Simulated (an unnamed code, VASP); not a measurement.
**Au (ladder Au chain) in two plane-wave programs**

One calculation is typed for both programs; each brings its own data sets. How far apart do they land? Of the first pair: The structure shown is the start of the unnamed-code relaxation below; VASP solves that cell, so the two are compared at the walk's first step.

Main program and level: unnamed code; plane waves, with VASP 6.6.1 beside it; PBE.

**1. The structure**

The cell holds 2 atoms: 2 Au. Cell: a = 9.000 Å, b = 7.500 Å, c = 2.662 Å, α = 90.0°, β = 90.0°, γ = 90.0°. Vacuum lies along a and b. The structure's axis is c.

**2. The unnamed code: relaxation, PBE**

The unnamed code runs on its default PAW (the set named soft_2) files.

The two programs are compared at the cell with which this relaxation starts, whose forces are those of its first step.

The input, input.yaml:

```yaml
crystal:
  lattice:
    - [9.0, 0.0, 0.0]
    - [0.0, 7.5, 0.0]
    - [0.0, 0.0, 2.66152]
  atoms:
    - { symbol: Au, position: [0.373671111, 0.5, 0.0], spin: 0.5 }
    - { symbol: Au, position: [0.626328889, 0.5, 0.5], spin: 0.5 }
magnetization:
  spin_polarized: true
kpoints:
  mp_grid: { grid: [1, 1, 31] }
scf:
  occupations: { method: fermi_dirac, width: 0.05 }
hamiltonian:
  xc: pbe
relax:
  cell: { fix: [a, b, alpha, beta, gamma] }
  max_steps: 60
```

Launch:

```bash
dft run input.yaml --threads 4 --pin off --max-ram 8192MiB --backend cpu --events-out ev --progress --plain --runs-dir out
```

Numbers of over 12 decimals in the logs are rounded to 6 here.

The program printed:

```text
Engine: dft, x86_64-unknown-linux-gnu
Pseudopotentials: kind: paw
Pseudopotential: Au, paw, valence charge 19, recommended cutoff 420 eV (normal), Au.paw
Functional definition: PBE
  parameter kappa = 0.804
  parameter beta = 0.066725
  exchange = pbe_x(kappa = kappa, mu = beta*pi^2/3)
  correlation = pbe_c(beta = beta)
Crystal: 2 atoms, lattice volume = 179.653 Å³
Basis set: ecut = 420 eV, 3567 PW (Γ), exchange–correlation on 128×108×36 points (8 copies of the dense FFT grid, shifted against one another)
Bands: 24, of which v1, the nominal top of the filled ones, is band 19 counted from 1 (18 counted from 0)
Symmetry: 8 space group operations
Space group: Pmma (ITA 51), of the structure as read, at distance tolerance 5.6e-5 Å
Magnetic group: BNS 51.289 (UNI 387), of the structure as read, at distance tolerance 5.6e-5 Å
k-points: 16 of 31
Non-local potential: Au, projectors of the file, l = 0: 3, l = 1: 2, l = 2: 2, l = 3: 1
PAW form: soft (Blöchl's): semilocal exchange-correlation on the pseudo side does not see the compensation charge
PAW one-centre angular grid: Au, 590 points (default); XC on 64 Gauss nodes
Initial density: superposition of atomic densities (neutral atoms: chi_scale 0, normalization atom)
Starting moments: Σ|m| = 1 μB on 2 of 2 sites
Initial wavefunctions: pseudopotential atomic-orbital guess
Functional: x = pbe(κ = 0.804, μ = 0.219515), c = pbe(β = 0.066725)
SCF iter   1: F=—  HF=-26296.982004 eV  |F-HF|=—  |Δ(HF+E_count)|=         —  Δρ=2.31e-2 (↑2.31e-2 ↓9.82e-3)  dr2=1.27e0  dr2_m=2.41e-1  M=0.089 μB ∫|m|=0.121 μB  β_m=0.30  ethr=3.10e-3  ⟨swp⟩=5.9  Hψ=3599  notcnv=0
preconditioner: auto → LDOS  [metal: Δε(μ)=0.068 eV  Ē_g=7.286 eV  σ=0.050 eV  W_gap=0.31  n_scr=22 (ndim 8)  ℏωp=13.0 eV  f_vac=0.669  D(μ)=1.07/eV (n_scr^D=4)]
spin=Collinear: LDOS preconditioning applied to the charge; magnetization (m = ρ↑ − ρ↓) channel mixes plain (no charge-response kernel on spin).
SCF iter   2: F=—  HF=-26296.730903 eV  |F-HF|=—  |Δ(HF+E_count)|=   2.51e-1  Δρ=1.34e-2 (↑1.34e-2 ↓7.86e-3)  dr2=2.52e-1  dr2_m=1.33e-1  M=0.054 μB ∫|m|=0.079 μB  β_m=0.30  ethr=3.10e-3  ⟨swp⟩=3.0  Hψ=1494  notcnv=0  defer=15
SCF iter   3: F=—  HF=-26296.691232 eV  |F-HF|=—  |Δ(HF+E_count)|=   3.97e-2  Δρ=7.05e-3 (↑6.96e-3 ↓7.05e-3)  dr2=2.54e-2  dr2_m=7.00e-2  M=0.042 μB ∫|m|=0.058 μB  β_m=0.30  ethr=6.63e-4  ⟨swp⟩=2.0  Hψ=1220  notcnv=0  defer=15
SCF iter   4: F=—  HF=-26296.698474 eV  |F-HF|=—  |Δ(HF+E_count)|=   7.24e-3  Δρ=4.88e-3 (↑4.60e-3 ↓4.88e-3)  dr2=1.73e-3  dr2_m=3.65e-2  M=0.035 μB ∫|m|=0.045 μB  β_m=0.30  ethr=6.69e-5  ⟨swp⟩=2.2  Hψ=1288  notcnv=0  defer=15
SCF iter   5: F=—  HF=-26296.703925 eV  |F-HF|=—  |Δ(HF+E_count)|=   5.45e-3  Δρ=3.48e-3 (↑3.48e-3 ↓3.37e-3)  dr2=4.80e-4  dr2_m=1.93e-2  M=0.026 μB ∫|m|=0.035 μB  β_m=0.30  ethr=4.56e-6  ⟨swp⟩=2.0  Hψ=1250  notcnv=0  defer=15
SCF iter   6: F=—  HF=-26296.706504 eV  |F-HF|=—  |Δ(HF+E_count)|=   2.58e-3  Δρ=2.52e-3 (↑2.52e-3 ↓2.47e-3)  dr2=1.81e-4  dr2_m=1.02e-2  M=0.020 μB ∫|m|=0.027 μB  β_m=0.30  ethr=1.26e-6  ⟨swp⟩=2.1  Hψ=1053  notcnv=0  defer=15
SCF iter   7: F=—  HF=-26296.707916 eV  |F-HF|=—  |Δ(HF+E_count)|=   1.41e-3  Δρ=1.82e-3 (↑1.82e-3 ↓1.80e-3)  dr2=6.42e-6  dr2_m=5.39e-3  M=0.015 μB ∫|m|=0.021 μB  β_m=0.30  ethr=4.76e-7  ⟨swp⟩=2.0  Hψ=1225  notcnv=0  defer=15
Mixer restart at iter 7: flushing history
spin-set hold released at iteration 7 (site moments contracting): the magnetisation degrees of freedom join the quasi-Newton model from the next iteration; the mixer history was flushed
SCF iter   8: F=—  HF=-26296.708592 eV  |F-HF|=—  |Δ(HF+E_count)|=   6.76e-4  Δρ=1.32e-3 (↑1.32e-3 ↓1.32e-3)  dr2=3.42e-6  dr2_m=2.87e-3  M=0.011 μB ∫|m|=0.016 μB  β_m=0.65  ethr=1.69e-8  ⟨swp⟩=2.9  Hψ=1632  notcnv=0  defer=13
SCF iter   9: F=—  HF=-26296.709381 eV  |F-HF|=—  |Δ(HF+E_count)|=   7.89e-4  Δρ=3.93e-5 (↑3.93e-5 ↓3.34e-5)  dr2=1.47e-6  dr2_m=2.03e-6  M=0.001 μB ∫|m|=0.002 μB  β_m=0.75  ethr=8.99e-9  ⟨swp⟩=3.0  Hψ=1725  notcnv=0  defer=13
SCF iter  10: F=—  HF=-26296.709296 eV  |F-HF|=—  |Δ(HF+E_count)|=   8.48e-5  Δρ=2.04e-5 (↑1.38e-5 ↓2.04e-5)  dr2=1.61e-6  dr2_m=3.81e-7  M=0.001 μB ∫|m|=0.001 μB  β_m=0.72  ethr=3.86e-9  ⟨swp⟩=2.7  Hψ=1510  notcnv=0  defer=13
SCF iter  11: F=—  HF=-26296.709297 eV  |F-HF|=—  |Δ(HF+E_count)|=   1.62e-7  Δρ=1.18e-5 (↑1.18e-5 ↓8.66e-6)  dr2=2.23e-7  dr2_m=1.54e-7  M=0.000 μB ∫|m|=0.001 μB  β_m=0.78  ethr=3.86e-9  ⟨swp⟩=2.0  Hψ=1109  notcnv=0  defer=13
SCF iter  12: F=—  HF=-26296.709297 eV  |F-HF|=—  |Δ(HF+E_count)|=   2.97e-7  Δρ=4.52e-6 (↑4.52e-6 ↓3.26e-6)  dr2=2.13e-8  dr2_m=2.26e-8  M=0.000 μB ∫|m|=0.000 μB  β_m=0.86  ethr=2.63e-10  ⟨swp⟩=4.6  Hψ=2550  notcnv=0
SCF iter  13: F=—  HF=-26296.709297 eV  |F-HF|=—  |Δ(HF+E_count)|=   5.41e-8  Δρ=1.26e-6 (↑1.26e-6 ↓1.01e-6)  dr2=3.77e-9  dr2_m=1.33e-9  M=0.000 μB ∫|m|=0.000 μB  β_m=0.77  ethr=5.62e-11  ⟨swp⟩=4.0  Hψ=2464  notcnv=0
[...]
SCF 3 converged in 8 iterations: F = -26296.772549 eV  dr2 = 2.34e-11
relax step   3: F+E_penalty+E_count = -26296.77254872 eV  Δ(F+E_penalty+E_count) = -2.716e-2 eV  max|allowed force component| = 1.561e-1 eV/Å  Δτ_max = 0.0369 Å  P = -0.211 GPa  Ω = 179.578 Å³  energy of the carried Pulay correction = +5.966e-6 eV  fix = [a, b, alpha, beta, gamma]  reactions: a -0.223, b -0.123 GPa  (8 SCF iters, dr2 threshold 2.00e-7 eV, accepted)
[...]
relax step   4: F+E_penalty+E_count = -26296.77477033 eV  Δ(F+E_penalty+E_count) = -2.222e-3 eV  max|allowed force component| = 9.051e-3 eV/Å  Δτ_max = 0.0110 Å  P = -0.012 GPa  Ω = 179.196 Å³  energy of the carried Pulay correction = +3.645e-5 eV  fix = [a, b, alpha, beta, gamma]  reactions: a +0.095, b -0.122 GPa  (8 SCF iters, dr2 threshold 2.00e-7 eV, accepted)
[...]
relax step   5: F+E_penalty+E_count = -26296.77472935 eV  Δ(F+E_penalty+E_count) = +4.098e-5 eV  max|allowed force component| = 9.039e-3 eV/Å  Δτ_max = 0.0000 Å  P = -0.012 GPa  Ω = 179.196 Å³  fix = [a, b, alpha, beta, gamma]  reactions: a +0.095, b -0.126 GPa  stress off target by 5.96e-3 GPa on what of the cell is left free  SCF on the basis re-selected at this cell (its energy is not comparable with the rows above)  (4 SCF iters)
basis re-selected at this cell: Δ(F+E_penalty+E_count) = +4.098e-5 eV, ΔP = -0.000 GPa vs the last step (what re-selecting the basis moved, of the pressure what is left beyond the Pulay correction that the steps carried, after the strain that the cell walked since its last selection, with what the two solves' SCF thresholds leave and, on support functions, any second-order correction that the steps lacked; it is no m [...]
SCF converged after 4 iterations
Magnetization: -0.0000 μB (19.0000 up, 19.0000 down)
Absolute magnetization: 0.0000 μB (∫|ρ↑−ρ↓|, with the PAW one-centre terms)
Spin contamination: 0.0000 ħ² per cell (⟨S²⟩ above its minimum at these occupations)
Per-site moments (μB) at R_I (Å): [(-1.0604069952192792e-7, 1.095086), (-1.0604069935861187e-7, 1.095086)]
Free energy (F): -26296.774729 eV
Harris-Foulkes:  -26296.774729 eV  (|F-HF|=1.46e-11)
Internal energy: -26296.768621 eV  (E = F + TS)
E sigma→0 (E₀):  -26296.771675 eV
Entropy (-TS):   -0.006108 eV (-3.054 meV/atom)
Fermi energy:    -0.722398 eV
--- Per-component energies (eV) ---
  E_band       = -1166.995441
  E_kinetic    = 1210.581493
  E_local      = -12344.079668  (includes V_loc(G=0)·N_el)
  E_nonlocal   = 149.204494
  E_hartree    = 5544.913987
  E_xc         = -453.263290
  E_vxc        = -546.270543  (∫ρ·V_xc dr)
  E_paw        = -19414.926568  (= ΣΔE_a)
  E_vpaw       = -726.262029  (= ΣTr[D̂ρ^β])
  E_aug_tail   = 0.002839  (compensation charges beyond the density's cutoff)
  E_ewald      = -989.201908
  E_smearing   = -0.006108  (= −TS)
  E_closure    = -0.000000  (closes the sum)
  Σ components = -26296.774729   (vs F -26296.774729, Δ=0.00e0)
--- Forces (eV/Å), atoms counted from 1 ---
  atom   1  Au     0.00903873     0.00000000    -0.00000000
  atom   2  Au    -0.00903873     0.00000000     0.00000000
  max |Σ_I F_I| component: 3.23e-27 eV/Å
--- Stress (GPa, compression-positive) ---
        0.094689       0.000000      -0.000000
        0.000000      -0.125952       0.000000
       -0.000000       0.000000      -0.005959
  P = ⅓ Tr σ = -0.0124 GPa (-0.124 kbar)
--- Relaxed structure (4 steps of the walk, 4 accepted, 1 SCFs on fresh bases) ---
  F+E_penalty+E_count = -26296.77472935 eV   max|allowed force component| = 9.039e-3 eV/Å   (the final SCF, on the basis selected at the relaxed cell)
  cell:  # Å, volume = 179.1958 Å³
    - [9.0, 0, 0]
    - [0, 7.5, 0]
    - [0, 0, 2.654753]
  atoms:
    - { symbol: Au, position: [0.366291, 0.5, 0] }
    - { symbol: Au, position: [0.633709, 0.5, 0.500000] }
```

Wall time 33 s (4 threads of Intel Xeon Platinum 8375C at 2.90GHz (Ice Lake), shared host).

**3. VASP: single point, PBE, start cell, pair 1**

The same cell, functional, mesh and smearing now go to VASP, with its own data sets.

Lines of VASP's logs that name or quote its potential files are left out.

The input, INCAR:

```
SYSTEM = Au
PREC = Accurate
ENCUT = 400
EDIFF = 1E-06
NELM = 200
ISMEAR = -1
SIGMA = 0.05
LREAL = .FALSE.
ALGO = Normal
GGA = PE
NBANDS = 18
ISPIN = 2
MAGMOM = -0 -0
LASPH = .TRUE.
LMAXMIX = 4
LORBIT = 11
LWAVE = .FALSE.
LCHARG = .FALSE.
ISIF = 2
GGA_COMPAT = .FALSE.
```

The input, POSCAR:

```
Au
1.0
    9.0000000000      0.0000000000      0.0000000000
    0.0000000000      7.5000000000      0.0000000000
    0.0000000000      0.0000000000      2.6615200000
Au
2
Direct
    0.3736711111      0.5000000000      0.0000000000
    0.6263288889      0.5000000000      0.5000000000
```

The input, KPOINTS:

```
Automatic mesh
0
Gamma
1 1 31
0 0 0
```

The projector-augmented-wave data sets are Au (PBE family, release 64).

Launch:

```bash
mpirun -np 1 vasp_std
```

The program printed:

```text
[banner, memory and clock lines left out]
running    1 mpi-ranks, on    1 nodes
 distrk:  each k-point on    1 cores,    1 groups
 distr:  one band on    1 cores,    1 groups

 POSCAR found type information on POSCAR Au
 POSCAR found :  1 types and       2 ions
 LDA part: xc-table for (Slater+PW92), standard interpolation
 POSCAR, INCAR and KPOINTS ok, starting setup
 FFT: planning ... GRIDC
 FFT: planning ... GRID_SOFT
 FFT: planning ... GRID
 WAVECAR not read
 entering main loop
       N       E                     dE             d eps       ncg     rms          rms(c)
DAV:   1     0.117627308764E+03    0.11763E+03   -0.70869E+03  1152   0.762E+02
DAV:   2     0.126078482067E+01   -0.11637E+03   -0.10768E+03  1496   0.160E+02
DAV:   3    -0.481597016541E+01   -0.60768E+01   -0.59072E+01  1296   0.404E+01
DAV:   4    -0.486831119866E+01   -0.52341E-01   -0.52307E-01  1344   0.410E+00
DAV:   5    -0.486908860418E+01   -0.77741E-03   -0.77739E-03  1262   0.516E-01    0.857E+00
DAV:   6    -0.453296411481E+01    0.33612E+00   -0.12108E+00  1206   0.725E+00    0.592E+00
DAV:   7    -0.451272962590E+01    0.20234E-01   -0.70351E-02  1170   0.148E+00    0.248E+00
DAV:   8    -0.451116198856E+01    0.15676E-02   -0.38544E-03  1200   0.411E-01    0.138E-01
DAV:   9    -0.451123821481E+01   -0.76226E-04   -0.25348E-04  1252   0.919E-02    0.512E-02
DAV:  10    -0.451127668785E+01   -0.38473E-04   -0.53395E-05  1190   0.453E-02    0.207E-02
DAV:  11    -0.451127935630E+01   -0.26684E-05   -0.39734E-06  1202   0.125E-02    0.871E-03
DAV:  12    -0.451128347764E+01   -0.41213E-05   -0.10626E-05  1158   0.181E-02    0.807E-03
DAV:  13    -0.451128786788E+01   -0.43902E-05   -0.55304E-06  1156   0.138E-02    0.247E-03
DAV:  14    -0.451128978259E+01   -0.19147E-05   -0.44317E-07   950   0.487E-03    0.114E-03
DAV:  15    -0.451129068786E+01   -0.90528E-06   -0.23851E-07   922   0.352E-03
   1 F= -.45112907E+01 E0= -.45071232E+01  d E =-.833497E-02  mag=     0.0000
```

(Part 1 of 2 ends here.)

[Lines on the potential files, build, host, timing and source positions are cut from VASP's logs without a mark.]

[Logs are printed without paths, hosts, clocks, repeated set-up lines and the standing remarks that a program may print on its own settings, such as how far it seeks lower states.]

[Hosts, paths, dates, database ids (printed as entryN), source tags and the programs' standing remarks are cut or masked in the printed files.]

[VASP runs that did not converge can be left out without a line of their own.]
